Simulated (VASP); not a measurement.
Method: PBE GGA, VASP's PBE PAW potentials (set 64) (plane waves; VASP 6.6.1).

VASP input:

File POSCAR:
```
GdN
1.0
  0.0000000000   2.4396240000   2.5632720000
  2.5408420000   0.0000000000   2.5632720000
  2.5408420000   2.4396240000   0.0000000000
Gd N
1 1
direct
  0.0000000000   0.0000000000   0.0000000000
  0.4948920000   0.5051080000   0.5051080000
```

**INCAR**
```
ALGO = Normal
EDIFF = 1E-6
ENCUT = 520
GGA = PE
ISIF = 2
ISMEAR = 0
LASPH = T
LCHARG = F
LMAXMIX = 6
LREAL = F
LWAVE = F
NELM = 100
PREC = Accurate
SIGMA = 0.05
SYSTEM = GdN
```

File KPOINTS:
```
Automatic mesh
0
gamma
  8 8 8
0 0 0
```

POTCAR, in this order: Gd_3 N (PBE.64 set). Program: vasp_std.

The resulting files:

**OSZICAR**
```
       N       E                     dE             d eps       ncg     rms          rms(c)
DAV:   1     0.448711840170E+02    0.44871E+02   -0.68277E+03  2090   0.118E+03
DAV:   2    -0.152280357974E+02   -0.60099E+02   -0.55908E+02  2744   0.234E+02
DAV:   3    -0.184178562108E+02   -0.31898E+01   -0.31272E+01  2787   0.438E+01
DAV:   4    -0.184663306834E+02   -0.48474E-01   -0.48376E-01  2594   0.478E+00
DAV:   5    -0.184672835127E+02   -0.95283E-03   -0.95234E-03  2813   0.570E-01    0.257E+01
DAV:   6    -0.163411831523E+02    0.21261E+01   -0.19575E+01  2452   0.263E+01    0.238E+01
DAV:   7    -0.161265028178E+02    0.21468E+00   -0.15559E+00  2449   0.809E+00    0.165E+01
DAV:   8    -0.161272926298E+02   -0.78981E-03   -0.13438E-01  2422   0.390E+00    0.608E+00
DAV:   9    -0.161221811161E+02    0.51115E-02   -0.13563E-02  2553   0.105E+00    0.502E-01
DAV:  10    -0.161224738640E+02   -0.29275E-03   -0.73776E-04  2901   0.224E-01    0.422E-01
DAV:  11    -0.161224414627E+02    0.32401E-04   -0.21587E-04  2583   0.984E-02    0.166E-02
DAV:  12    -0.161224424207E+02   -0.95805E-06   -0.91776E-06  2705   0.279E-02
   1 F= -.16122442E+02 E0= -.16122413E+02  d E =-.588212E-04
```

### OUTCAR
```
------------------------ aborting loop because EDIFF is reached ----------------------------------------
  FORCE on cell =-STRESS in cart. coord.  units (eV):
  Direction    XX          YY          ZZ          XY          YZ          ZX
  --------------------------------------------------------------------------------------
  Total       -1.1749211      0.6159879     -1.4989000      0.0000000      0.0000000      0.0000000
  in kB      -59.2371336     31.0568597    -75.5714909      0.0000000      0.0000000      0.0000000
  external PRESSURE =     -34.5839216 kB  Pullay stress =       0.0000000 kB
  volume of cell :       31.78
      direct lattice vectors                 reciprocal lattice vectors
     0.000000000  2.439624000  2.563272000    -0.196785160  0.204949615  0.195063185
     2.540842000  0.000000000  2.563272000     0.196785160 -0.204949615  0.195063185
     2.540842000  2.439624000  0.000000000     0.196785160  0.204949615 -0.195063185
 POSITION                                       TOTAL-FORCE (eV/Angst)
 -----------------------------------------------------------------------------------
      0.00000      0.00000      0.00000        -0.034805      0.000000      0.000000
      2.56680      2.43962      2.56327         0.034805      0.000000      0.000000
 -----------------------------------------------------------------------------------
    total drift:                                0.000082     -0.000000     -0.000000
  FREE ENERGIE OF THE ION-ELECTRON SYSTEM (eV)
  ---------------------------------------------------
  free  energy   TOTEN  =       -16.1224424207 eV

  energy  without entropy=      -16.1223835995  energy(sigma->0) =      -16.12241301
```
(Selected blocks of OUTCAR.)

### OUTCAR
```
 val. band max:        3.8074683967   @ k =   0.5000   0.0000   0.5000

 cond. band min:       3.8909693382   @ k =   0.0000   0.5000   0.5000


 Fermi energy:         3.8498397496

 k-point     1 :       0.0000    0.0000    0.0000
  band No.  band energies     occupation
      1     -16.1426      2.00000
      2     -16.1271      2.00000
      3     -16.0840      2.00000
      4      -8.9677      2.00000
      5       3.7190      1.99979
      6       3.7541      1.99324
      7       3.9598      0.00186
      8       6.6195      0.00000
      9       6.6896      0.00000
     10       7.0384      0.00000
     11       7.0477      0.00000

 k-point     2 :       0.1250    0.0000   -0.0000
  band No.  band energies     occupation
      1     -16.3151      2.00000
      2     -16.1538      2.00000
      3     -16.1086      2.00000
      4      -8.6955      2.00000
      5       2.8641      2.00000
      6       3.2458      2.00000
      7       3.4010      2.00000
      8       6.8307      0.00000
      9       7.0701      0.00000
     10       7.2873      0.00000
     11       7.9788      0.00000

 k-point     3 :       0.2500    0.0000   -0.0000
  band No.  band energies     occupation
      1     -16.7429      2.00000
      2     -16.1983      2.00000
      3     -16.1303      2.00000
      4      -8.0690      2.00000
      5       1.4006      2.00000
      6       2.3986      2.00000
      7       2.4894      2.00000
      8       7.3016      0.00000
      9       8.1206      0.00000
     10       8.1686      0.00000
     11       9.6062      0.00000

 k-point     4 :       0.3750    0.0000   -0.0000
  band No.  band energies     occupation
      1     -17.1242      2.00000
      2     -16.2419      2.00000
      3     -16.1502      2.00000
      4      -7.4602      2.00000
      5       0.2646      2.00000
      6       1.7753      2.00000
      7       1.8141      2.00000
      8       8.2928      0.00000
      9       9.3453      0.00000
...
```

The 4f electrons are frozen in the core of the lanthanide potential, so 4f levels, which can set the real gap, and their magnetism are missing.

The compound is GdN in the rock salt structure. The cell was not relaxed at this level, atoms are displaced from their ideal sites.
